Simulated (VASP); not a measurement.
An input for the unnamed code (written as the equivalent of a VASP run, and not itself run):

Unnamed-code input:
```yaml
crystal:
  lattice:
    - [4.4644600, 0.0000000, 0.0000000]
    - [0.0000000, 4.4644600, 0.0000000]
    - [0.0000000, 0.0000000, 4.4644600]
  atoms:
    - { symbol: Sc, position: [0.5000000, 0.5000000, 0.0000000] }
    - { symbol: Sc, position: [0.0000000, 0.5000000, 0.5000000] }
    - { symbol: Sc, position: [0.5000000, 0.0000000, 0.5000000] }
    - { symbol: In, position: [0.0000000, 0.0000000, 0.0000000] }
    - { symbol: N, position: [0.5000000, 0.5000000, 0.5000000] }
kpoints:
  mp_grid: { grid: [6, 6, 6] }
hamiltonian:
  xc: pbe
  pseudopotentials: { kind: paw }
scf:
  occupations: { method: methfessel_paxton, width: 0.1 }
  max_iter: 100
output: { forces: true, stress: true, eigenvalues: true }
```

Q: Translate this input to VASP (INCAR, KPOINTS, POSCAR, choice of POTCAR).

A: Several could match; the one computed here: 
**KPOINTS**
```
Automatic mesh
0
Gamma
6 6 6
0 0 0
```

INCAR:
```
! general
SYSTEM  = Sc3InN
PREC    = Accurate
ENCUT   = 520   ! plane-wave cut-off (eV)
LREAL   = .False.
LASPH   = .True.

! electronic loop
EDIFF   = 1E-6
NELM    = 100   ! most electronic steps
ALGO    = Fast   ! Davidson, then RMM-DIIS
LMAXMIX = 4   ! l cut-off of mixed one-centre charges

! smearing
ISMEAR  = 1   ! Methfessel-Paxton
SIGMA   = 0.1

! functional
GGA     = PE   ! PBE

! ions
ISIF    = 2

! output
LWAVE   = .False.
LCHARG  = .False.
```

### POSCAR
```
Sc3InN
1
    4.4644600000     0.0000000000     0.0000000000
    0.0000000000     4.4644600000     0.0000000000
    0.0000000000     0.0000000000     4.4644600000
Sc In N
3 1 1
Direct
  0.5000000000   0.5000000000   0.0000000000
  0.0000000000   0.5000000000   0.5000000000
  0.5000000000   0.0000000000   0.5000000000
  0.0000000000   0.0000000000   0.0000000000
  0.5000000000   0.5000000000   0.5000000000
```

POTCAR, in this order: Sc_sv In_d N (PBE.64 set). Program: vasp_std.

Limits of the translation: each code has its own PAW files, so the cut-off isn't converted (ENCUT is set for VASP's; basis.ecutwfc is left out, and the unnamed code then takes the one that its files recommend); the unnamed code stops its SCF on the density residual and VASP on the energy change (EDIFF).

The structure comes from a computed database's Sc3InN entry (Pm-3m); how it stands against other phases isn't given here. The cell was not relaxed at this level. The run is one of a series of settings (ALGO = Fast against the base run), some of them coarse on purpose.
